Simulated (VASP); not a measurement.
Computed with LDA (Ceperley-Alder, Perdew-Zunger), VASP's LDA PAW potentials (set 64) (plane waves; VASP).

The input files of a VASP run:

### INCAR
```
! general
SYSTEM  = Zr2SN2
PREC    = Accurate
ENCUT   = 400   ! plane-wave cut-off (eV)
LREAL   = .FALSE.   ! projection in real space or not
LASPH   = .TRUE.   ! aspherical one-centre terms

! electronic loop
EDIFF   = 1E-6   ! SCF stop (eV)
NELM    = 100
ALGO    = Normal
LMAXMIX = 4   ! l cut-off of mixed one-centre charges

! smearing
ISMEAR  = 0   ! Gaussian
SIGMA   = 0.01

! ions
ISIF    = 2   ! forces and stress, cell fixed

! output
LWAVE   = .FALSE.
LCHARG  = .FALSE.
```

**POSCAR**
```
Zr2SN2
1.0
  3.6321170000   0.0000000000   0.0000000000
 -1.8160590000   3.1455050000   0.0000000000
  0.0000000000   0.0000000000   6.4600500000
Zr S N
2 1 2
direct
  0.6666670000   0.3333330000   0.2958400000
  0.3333330000   0.6666670000   0.7041600000
  0.0000000000   0.0000000000   0.0000000000
  0.3333330000   0.6666670000   0.3656700000
  0.6666670000   0.3333330000   0.6343300000
```

KPOINTS:
```
K-points
0
G
5 5 3
0 0 0
```

POTCAR, in this order: Zr_sv S N (LDA.64 set). Program: vasp_std.

The run wrote:

### OUTCAR
```
 ion  position               nearest neighbor table
   1  0.667  0.333  0.296-   4 2.14   4 2.14   4 2.14   5 2.19   3 2.84   3 2.84   3 2.84   2 3.37
                             2 3.37   2 3.37
   2  0.333  0.667  0.704-   5 2.14   5 2.14   5 2.14   4 2.19   3 2.84   3 2.84   3 2.84   1 3.37
                             1 3.37   1 3.37
   3  0.000  0.000  0.000-   1 2.84   2 2.84   2 2.84   1 2.84   1 2.84   2 2.84
   4  0.333  0.667  0.366-   1 2.14   1 2.14   1 2.14   2 2.19
   5  0.667  0.333  0.634-   2 2.14   2 2.14   2 2.14   1 2.19
  LATTYP: Found a hexagonal cell.
 ALAT       =     3.6321170000
 C/A-ratio  =     1.7785908328
 Subroutine PRICEL returns:
 Original cell was already a primitive cell.
 Subroutine GETGRP returns: Found 12 space group operations
The static configuration has the point symmetry D_3d.
The dynamic configuration has the point symmetry D_3d.
 Subroutine INISYM returns: Found 12 space group operations
 Subroutine IBZKPT returns following result:
 Found     12 irreducible k-points:

 Following reciprocal coordinates:
            Coordinates               Weight
  0.000000  0.000000  0.000000      1.000000
  0.200000  0.000000  0.000000      6.000000
  0.400000  0.000000  0.000000      6.000000
  0.200000  0.200000  0.000000      6.000000
  0.400000  0.200000  0.000000      6.000000
  0.000000  0.000000  0.333333      2.000000
  0.200000  0.000000  0.333333      6.000000
  0.000000  0.200000  0.333333      6.000000
  0.400000  0.000000  0.333333      6.000000
  0.000000  0.400000  0.333333      6.000000
  0.200000  0.200000  0.333333     12.000000
  0.400000  0.200000  0.333333     12.000000
   k-points           NKPTS =     12   k-points in BZ     NKDIM =     12   number of bands    NBANDS=     24
   number of dos      NEDOS =    301   number of ions     NIONS =      5
   total plane-waves  NPLWV =  24192
   dimension x,y,z NGX =    24 NGY =   24 NGZ =   42
   dimension x,y,z NGXF=    48 NGYF=   48 NGZF=   84
   ions per type =               2   1   2
   PREC   = accura    normal or accurate (medium, high low for compatibility)
   ISTART =      0    job   : 0-new  1-cont  2-samecut
   ICHARG =      2    charge: 1-file 2-atom 10-const
   ISPIN  =      1    spin polarized calculation?
   LNONCOLLINEAR =      F non collinear calculations
   LSORBIT =      F    spin-orbit coupling
   INIWAV =      1    electr: 0-lowe 1-rand  2-diag
   ENCUT  =  400.0 eV  29.40 Ry    5.42 a.u.   5.92  5.92 10.53*2*pi/ulx,y,z
   NELM   =    100;   NELMIN=  2; NELMDL= -5     # of ELM steps
   EDIFF  = 0.1E-05   stopping-criterion for ELM
   LREAL  =      F    real-space projection
   NLSPLINE    = F    spline interpolate recip. space projectors
   LMAXMIX     =    4 max onsite mixed and CHGCAR
   VOSKOWN=      0    Vosko Wilk Nusair interpolation
   EDIFFG = 0.1E-04   stopping-criterion for IOM
   NSW    =      0    number of steps for IOM
   NBLOCK =      1;   KBLOCK =      1    inner block; outer block
   IBRION =     -1    ionic relax: 0-MD 1-quasi-New 2-CG
   NFREE  =      0    steps in history (QN), initial steepest desc. (CG)
   ISIF   =      2    stress and relaxation
   ISYM   =      2    0-nonsym 1-usesym 2-fastsym
   TEIN   =    0.0    initial temperature
   TEBEG  =    0.0;   TEEND  =   0.0 temperature during run
   SMASS  =  -3.00    Nose mass-parameter (am)
   PSTRESS=    0.0 pullay stress
   NELECT =      40.0000    total number of electrons
   EFERMI =   0.00;   METHOD = LEGACY
   ISMEAR =     0;   SIGMA  =   0.01  broadening in eV -4-tet -1-fermi 0-gaus
   IALGO  =     38    algorithm
   LDIAG  =      T    sub-space diagonalisation (order eigenvalues)
   IMIX   =      4    mixing-type and parameters
     AMIX     =   0.40;   BMIX     =  1.00
     AMIX_MAG =   1.60;   BMIX_MAG =  1.00
     AMIN     =   0.10
   GGA     = CA    functional components
...
```

OSZICAR:
```
       N       E                     dE             d eps       ncg     rms          rms(c)
DAV:   1     0.289803898947E+03    0.28980E+03   -0.18939E+04   576   0.133E+03
DAV:   2    -0.349013782906E+02   -0.32471E+03   -0.32025E+03   696   0.388E+02
DAV:   3    -0.596712459762E+02   -0.24770E+02   -0.24598E+02  1016   0.927E+01
DAV:   4    -0.607725810747E+02   -0.11013E+01   -0.11010E+01   784   0.177E+01
DAV:   5    -0.608118440796E+02   -0.39263E-01   -0.39262E-01   880   0.274E+00    0.333E+01
DAV:   6    -0.508848544316E+02    0.99270E+01   -0.68725E+01   616   0.451E+01    0.135E+01
DAV:   7    -0.507514192668E+02    0.13344E+00   -0.57332E+00   848   0.135E+01    0.778E+00
DAV:   8    -0.507227923957E+02    0.28627E-01   -0.68663E-01   736   0.488E+00    0.162E+00
DAV:   9    -0.507014800299E+02    0.21312E-01   -0.19735E-01   800   0.210E+00    0.686E-01
DAV:  10    -0.507015068588E+02   -0.26829E-04   -0.26665E-02   688   0.100E+00    0.246E-01
DAV:  11    -0.507013464695E+02    0.16039E-03   -0.36584E-03   736   0.337E-01    0.106E-01
DAV:  12    -0.507012781074E+02    0.68362E-04   -0.98621E-04   944   0.181E-01    0.452E-02
DAV:  13    -0.507012720023E+02    0.61051E-05   -0.67945E-05   760   0.538E-02    0.113E-02
DAV:  14    -0.507012712326E+02    0.76974E-06   -0.12289E-05   672   0.203E-02    0.445E-03
DAV:  15    -0.507012713563E+02   -0.12376E-06   -0.35679E-06   624   0.105E-02
   1 F= -.50701271E+02 E0= -.50701271E+02  d E =-.490015-143
```

File OUTCAR:
```
------------------------ aborting loop because EDIFF is reached ----------------------------------------
  FORCE on cell =-STRESS in cart. coord.  units (eV):
  Direction    XX          YY          ZZ          XY          YZ          ZX
  --------------------------------------------------------------------------------------
  Total       -5.2341769     -5.2341749     -5.1073770      0.0000008      0.0000000      0.0000000
  in kB     -113.6247366   -113.6246938   -110.8721351      0.0000181      0.0000000      0.0000000
  external PRESSURE =    -112.7071885 kB  Pullay stress =       0.0000000 kB
  volume of cell :       73.81
      direct lattice vectors                 reciprocal lattice vectors
     3.632117000  0.000000000  0.000000000     0.275321527  0.158957032  0.000000000
    -1.816059000  3.145505000  0.000000000     0.000000000  0.317913976  0.000000000
     0.000000000  0.000000000  6.460050000     0.000000000  0.000000000  0.154797563
 POSITION                                       TOTAL-FORCE (eV/Angst)
 -----------------------------------------------------------------------------------
      1.81606      1.04850      1.91114        -0.000000     -0.000000      0.323374
     -0.00000      2.09700      4.54891         0.000000      0.000000     -0.323374
      0.00000      0.00000      0.00000        -0.000000      0.000000      0.000000
     -0.00000      2.09700      2.36225         0.000000      0.000000      0.020085
      1.81606      1.04850      4.09780        -0.000000      0.000000     -0.020085
 -----------------------------------------------------------------------------------
    total drift:                                0.000000     -0.000000      0.000000
  FREE ENERGIE OF THE ION-ELECTRON SYSTEM (eV)
  ---------------------------------------------------
  free  energy   TOTEN  =       -50.7012713563 eV

  energy  without entropy=      -50.7012713563  energy(sigma->0) =      -50.70127136
```
(Selected blocks of OUTCAR.)

At this cut-off the stress carries a Pulay error, which pulls relaxed volumes low.

The structure comes from a computed database's Zr2SN2 entry (P-3m1); how it stands against other phases isn't given here. The cell was not relaxed at this level.
